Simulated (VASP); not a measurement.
# SrP2Pd2 in VASP: notebook, part 2 of 2

VASP 6.6.1. The steps go on from the part before.

### 3 Single point, PBE

Contents of INCAR:

```
  PREC = Accurate
  ENCUT = 520
  EDIFF = 1E-6
  ISMEAR = 1
  SIGMA = 0.15
  LREAL = Auto
  LASPH = T
  NELM = 100
  ALGO = Fast
  ISIF = 2
  LWAVE = F
  LCHARG = F
  GGA = PE
  NBANDS = 73
```

Contents of KPOINTS:

```
Automatic mesh
0
Gamma
  3 4 1
```

Contents of POSCAR:

```
SrP2Pd2
1.0
   -5.7715750000      0.0000000000      0.0000000000
   -1.6300980000      3.9546960000      0.0000000000
    0.0000000000      0.0000000000    -22.3006990000
P Pd Sr
6 6 3
Direct
    0.7137288213      0.6460314522      0.9554619342
    0.3844033772      0.8628997020      0.7781991946
    0.0418579952      0.0441239984      0.6077074535
    0.0743001823      0.4801600426      0.9210999619
    0.7700101425      0.6641347401      0.7390385835
    0.4163660913      0.8366986995      0.5685732541
    0.2989244959      0.8578348374      0.8933118644
    0.9923802519      0.0346984952      0.7175602433
    0.6759979914      0.2198088045      0.5446237358
    0.4610189693      0.2629893676      0.9746076569
    0.1380579392      0.4543390946      0.8034407800
    0.8410355984      0.6373003133      0.6273972399
    0.7121598428      0.1615246785      0.8420488972
    0.4154320500      0.3428847628      0.6712082433
    0.1138011198      0.4948299439      0.4959512256
```

Potentials or basis: VASP PAW PBE potentials, release 64 (P, Pd, Sr_sv).

Command:

```sh
$ cat potpaw_PBE.64/P/POTCAR potpaw_PBE.64/Pd/POTCAR potpaw_PBE.64/Sr_sv/POTCAR > POTCAR
$ mpirun -np 1 vasp_std > vasp.out
```

OUTCAR:

```text
PREC = Accurate
   ENCUT = 520
   EDIFF = 1E-6
   ISMEAR = 1
   LREAL = Auto
   LASPH = T
   NELM = 100
   ISIF = 2
   GGA = PE

 ion  position               nearest neighbor table
   1  0.714  0.646  0.955-   4 2.07  10 2.52  10 2.61   7 2.61  13 3.27  13 3.35
   2  0.384  0.863  0.778-   5 2.24  11 2.45   8 2.49   7 2.62  11 2.70  13 3.01  14 3.20  13 3.21
                            14 3.22  13 3.86
   3  0.042  0.044  0.608-   6 2.18  12 2.39   9 2.41   8 2.47  12 2.47  14 3.22  15 3.27  14 3.27
                            15 3.34  14 3.63
   4  0.074  0.480  0.921-   1 2.07  10 2.39   7 2.50   7 2.55  11 2.65  13 3.37  13 3.39  13 3.83
[... 5 lines left out ...]
   7  0.299  0.858  0.893-   4 2.50   4 2.55   1 2.61   2 2.62  10 2.90  10 2.97  11 3.01  11 3.10
                            13 3.23  13 3.32  13 3.33
   8  0.992  0.035  0.718-   5 2.44   3 2.47   2 2.49   5 2.55  11 2.96  12 2.97  11 2.99  12 3.12
                            13 3.15  14 3.21  14 3.25  14 3.35
   9  0.676  0.220  0.545-   3 2.41   6 2.55   6 2.66  12 2.95  12 2.97  14 3.15  15 3.19  15 3.35
                            15 3.35
  10  0.461  0.263  0.975-   4 2.39   1 2.52   1 2.61   7 2.90   7 2.97  13 3.25
  11  0.138  0.454  0.803-   5 2.43   2 2.45   4 2.65   2 2.70   8 2.96   8 2.99   7 3.01   7 3.10
                            13 3.18  13 3.20  13 3.27  14 3.30
  12  0.841  0.637  0.627-   3 2.39   3 2.47   5 2.52   6 2.62   9 2.95   9 2.97   8 2.97   8 3.12
                            14 3.22  14 3.23  15 3.27  14 3.31
  13  0.712  0.162  0.842-   2 3.01   5 3.06   8 3.15  11 3.18  11 3.20   2 3.21   7 3.23  10 3.25
                             5 3.25  11 3.27   1 3.27   7 3.32   7 3.33   1 3.35   4 3.37   4 3.39
  14  0.415  0.343  0.671-   6 3.12   9 3.15   6 3.15   2 3.20   8 3.21  12 3.22   2 3.22   5 3.22
                             3 3.22  12 3.23   5 3.24   8 3.25   3 3.27  11 3.30  12 3.31   8 3.35
  15  0.114  0.495  0.496-   6 3.12   6 3.14   9 3.19   3 3.27  12 3.27   3 3.34   9 3.35   9 3.35
                            14 4.23

  LATTYP: Found a simple monoclinic cell.
 ALAT       =     4.2774805601
 B/A-ratio  =     5.2135126476
 C/A-ratio  =     1.3387277956
 COS(beta)  =    -0.3628819269

[... 184 lines left out ...]
  ext. energy  EPLUGINS =         0.00000000
  ---------------------------------------------------
  free energy    TOTEN  =       -77.53552051 eV

  energy without entropy =      -77.52758095  energy(sigma->0) =      -77.53287399

 E-fermi :   2.4780     XC(G=0):  -6.8005

 val. band max:        2.4769445205   @ k =   0.3333   0.2500   0.0000
 cond. band min:       2.4821134635   @ k =   0.0000   0.0000   0.0000
 fundamental gap:      0.0051689430
 Fermi energy:         2.4780290374

 k-point     1 :       0.0000    0.0000    0.0000
  band No.  band energies     occupation
      1     -33.7509      2.00000
      2     -32.2945      2.00000
      3     -32.2522      2.00000
      4     -15.8906      2.00000
      5     -15.7163      2.00000
      6     -15.7131      2.00000
[... 514 lines left out ...]
     71       5.7832      0.00000
     72       6.0317      0.00000
 [bands above 72 left out]

------------------------ aborting loop because EDIFF is reached ----------------------------------------

  FORCE on cell =-STRESS in cart. coord.  units (eV):
  Direction    XX          YY          ZZ          XY          YZ          ZX
  --------------------------------------------------------------------------------------
  -------------------------------------------------------------------------------------
  Total       -1.4575763     -3.3080683     -2.0199594      1.3635012     -1.0742492     -0.1513608
  in kB       -4.5879214    -10.4125985     -6.3580991      4.2918071     -3.3813466     -0.4764290
  external PRESSURE =      -7.1195397 kB  Pullay stress =       0.0000000 kB

 VOLUME and BASIS-vectors are now :
 -----------------------------------------------------------------------------
  energy-cutoff  :      520.00
  volume of cell :      509.01
      direct lattice vectors                 reciprocal lattice vectors
    -5.771575000  0.000000000  0.000000000    -0.173262931 -0.071417767  0.000000000
    -1.630098000  3.954696000  0.000000000     0.000000000  0.252863937  0.000000000
     0.000000000  0.000000000-22.300699000     0.000000000  0.000000000 -0.044841644

 POSITION                                       TOTAL-FORCE (eV/Angst)
 -----------------------------------------------------------------------------------
     -5.17243      2.55486    -21.30747         1.449672      0.594476     -0.574816
     -3.62522      3.41251    -17.35439         0.488253     -0.460946     -0.156216
     -0.31351      0.17450    -13.55230         0.079873     -0.370172      0.443928
     -1.21154      1.89889    -20.54117        -0.808369     -0.428097      0.748936
     -5.52678      2.62645    -16.48108         0.411554     -0.137563      0.053402
     -3.76699      3.30889    -12.67958        -1.111804     -0.141667      0.845196
     -3.12362      3.39248    -19.92148         0.059893      0.176165     -0.137466
     -5.78416      0.13722    -16.00210        -0.271290      0.246229      0.014931
     -4.25988      0.86928    -12.14549         0.276704      0.045112     -0.386346
     -3.08950      1.04004    -21.73443        -0.591722     -0.175835      0.965796
     -1.53743      1.79677    -17.91729        -0.320947      0.072664     -0.282340
     -5.89296      2.52033    -13.99140         0.283801      0.239464      0.021283
     -4.37359      0.63878    -18.77828        -0.367148      0.205428     -0.927296
     -2.95663      1.35600    -14.96841         0.076493      0.021982     -0.224869
     -1.46343      1.95690    -11.06006         0.345037      0.112760     -0.404125
 -----------------------------------------------------------------------------------
    total drift:                               -0.001540      0.011149     -0.008219

  FREE ENERGIE OF THE ION-ELECTRON SYSTEM (eV)
  ---------------------------------------------------
  free  energy   TOTEN  =       -77.5355205106 eV

  energy  without entropy=      -77.5275809491  energy(sigma->0) =      -77.53287399
```

Wall time 7.3 min (1 thread of Intel Xeon 6975P-C (Granite Rapids), shared host); peak memory 0.64 GiB.

What came out:

```
Free energy            : -77.5355 eV
Largest force          : 1.669 eV/Å
Band gap on the k mesh : none (metal or under the smearing width)
```

Forces in eV/Å, atoms in the order of the input:
```
P    1.450  0.594 -0.575
P    0.488 -0.461 -0.156
P    0.080 -0.370  0.444
P   -0.808 -0.428  0.749
P    0.412 -0.138  0.053
P   -1.112 -0.142  0.845
Pd   0.060  0.176 -0.137
Pd  -0.271  0.246  0.015
Pd   0.277  0.045 -0.386
Pd  -0.592 -0.176  0.966
Pd  -0.321  0.073 -0.282
Pd   0.284  0.239  0.021
Sr  -0.367  0.205 -0.927
Sr   0.076  0.022 -0.225
Sr   0.345  0.113 -0.404
```

Caveat: the k mesh is coarse (spacing up to 0.40 Å⁻¹), so the values aren't converged.

### 4 Single point, PBE

Contents of INCAR:

```
PREC = Accurate
ENCUT = 520
EDIFF = 1E-6
ISMEAR = 1
SIGMA = 0.15
LREAL = Auto
LASPH = T
NELM = 100
ALGO = Fast
ISIF = 2
LWAVE = F
LCHARG = F
GGA = PE
NBANDS = 73
```

Contents of KPOINTS:

```
regular mesh
0
Gamma
  3 4 1
```

Contents of POSCAR:

```
SrP2Pd2
1.0
   -5.7715750000      0.0000000000      0.0000000000
   -1.6300980000      3.9546960000      0.0000000000
    0.0000000000      0.0000000000    -22.3006990000
P Pd Sr
6 6 3
Direct
    0.7108143720      0.6484404870      0.9546866222
    0.3872963413      0.8647296783      0.7775603805
    0.0385615431      0.0556280432      0.6071389960
    0.0768397199      0.4786931789      0.9225588400
    0.7701808753      0.6751178852      0.7394689736
    0.4076414267      0.8425315119      0.5689259337
    0.2962503174      0.8569933062      0.8937822084
    0.9970529947      0.0332242984      0.7174541928
    0.6751923329      0.2155930570      0.5451279801
    0.4605139503      0.2628100870      0.9741877598
    0.1378500549      0.4621164307      0.8038096474
    0.8413423578      0.6323254683      0.6270532596
    0.7154251433      0.1618455628      0.8418124921
    0.4174767532      0.3408117843      0.6714583700
    0.1113016531      0.4932882325      0.4953052368
```

Potentials or basis: VASP PAW PBE potentials, release 64 (P, Pd, Sr_sv).

Command:

```sh
$ cat potpaw_PBE.64/P/POTCAR potpaw_PBE.64/Pd/POTCAR potpaw_PBE.64/Sr_sv/POTCAR > POTCAR
$ mpirun -np 1 vasp_std > vasp.out
```

OUTCAR:

```text
PREC = Accurate
   ENCUT = 520
   EDIFF = 1E-6
   ISMEAR = 1
   LREAL = Auto
   LASPH = T
   NELM = 100
   ISIF = 2
   GGA = PE

 ion  position               nearest neighbor table
   1  0.711  0.648  0.955-   4 2.08  10 2.51   7 2.60  10 2.61  13 3.26  13 3.35
   2  0.387  0.865  0.778-   5 2.21  11 2.48   8 2.48   7 2.65  11 2.70  13 3.01  14 3.17  13 3.22
                            14 3.22  13 3.87
   3  0.039  0.056  0.607-   6 2.15  12 2.33   9 2.38   8 2.48  12 2.52  14 3.22  15 3.24  14 3.33
                            15 3.38  14 3.61
[... 767 lines left out ...]
  volume of cell :      509.01
      direct lattice vectors                 reciprocal lattice vectors
    -5.771575000  0.000000000  0.000000000    -0.173262931 -0.071417767  0.000000000
    -1.630098000  3.954696000  0.000000000     0.000000000  0.252863937  0.000000000
     0.000000000  0.000000000-22.300699000     0.000000000  0.000000000 -0.044841644

 POSITION                                       TOTAL-FORCE (eV/Angst)
 -----------------------------------------------------------------------------------
     -5.15954      2.56439    -21.29018         1.326068      0.528712     -0.580386
     -3.64490      3.41974    -17.34014         0.611933     -0.336855     -0.268596
     -0.31324      0.21999    -13.53962         0.312863     -0.662261      0.231705
     -1.22380      1.89309    -20.57371        -0.574273     -0.339494      0.860345
     -5.54566      2.66989    -16.49068         0.379002     -0.413465      0.183631
     -3.72614      3.33196    -12.68745        -1.425425     -0.333586      0.957662
     -3.10681      3.38915    -19.93197        -0.002365      0.208054     -0.123889
     -5.80873      0.13139    -15.99973        -0.284337      0.372673      0.052439
     -4.24836      0.85261    -12.15674         0.378241      0.091277     -0.310690
     -3.08630      1.03933    -21.72507        -0.692124     -0.215044      0.885292
     -1.54891      1.82753    -17.92552        -0.354835     -0.055568     -0.255967
     -5.88662      2.50066    -13.98373         0.240152      0.552863     -0.052139
     -4.39295      0.64005    -18.77301        -0.304577      0.310121     -0.977024
     -2.96505      1.34781    -14.97399         0.071814      0.127672     -0.204173
     -1.44649      1.95080    -11.04565         0.317865      0.164903     -0.398210
 -----------------------------------------------------------------------------------
    total drift:                               -0.005822      0.003062     -0.001686

  FREE ENERGIE OF THE ION-ELECTRON SYSTEM (eV)
  ---------------------------------------------------
  free  energy   TOTEN  =       -77.4333101405 eV

  energy  without entropy=      -77.4266584762  energy(sigma->0) =      -77.43109292
```

stdout:

```text
POSCAR found type information on POSCAR P PdSr
 POSCAR found :  3 types and      15 ions
 scaLAPACK will be used
 LDA part: xc-table for (Slater+PW92), standard interpolation
 POSCAR, INCAR and KPOINTS ok, starting setup
 FFT: planning ... GRIDC
 FFT: planning ... GRID_SOFT
 FFT: planning ... GRID
 WAVECAR not read
 entering main loop
WARNING in EDDRMM: call to ZHEGV failed, returncode =   8  4     28
WARNING in EDDRMM: call to ZHEGV failed, returncode =   6  3     39
WARNING in EDDRMM: call to ZHEGV failed, returncode =   6  3     46
WARNING in EDDRMM: call to ZHEGV failed, returncode =   8  4     13
WARNING in EDDRMM: call to ZHEGV failed, returncode =   6  3     56
WARNING in EDDRMM: call to ZHEGV failed, returncode =   6  3     28
WARNING in EDDRMM: call to ZHEGV failed, returncode =   6  3     36
```

Run time: 7.8 min. Hardware: 1 thread of Intel Xeon 6975P-C (Granite Rapids), shared host; peak memory 0.63 GiB.

What came out:

| Quantity | Value |
| --- | --- |
| Free energy | -77.4333 eV |
| Largest force | 1.749 eV/Å |
| Band gap on the k mesh | none (metal or under the smearing width) |

Forces in eV/Å, atoms in the order of the input:
```
P    1.326  0.529 -0.580
P    0.612 -0.337 -0.269
P    0.313 -0.662  0.232
P   -0.574 -0.339  0.860
P    0.379 -0.413  0.184
P   -1.425 -0.334  0.958
Pd  -0.002  0.208 -0.124
Pd  -0.284  0.373  0.052
Pd   0.378  0.091 -0.311
Pd  -0.692 -0.215  0.885
Pd  -0.355 -0.056 -0.256
Pd   0.240  0.553 -0.052
Sr  -0.305  0.310 -0.977
Sr   0.072  0.128 -0.204
Sr   0.318  0.165 -0.398
```

Caveat: the k mesh is coarse (spacing up to 0.40 Å⁻¹), so the values aren't converged.
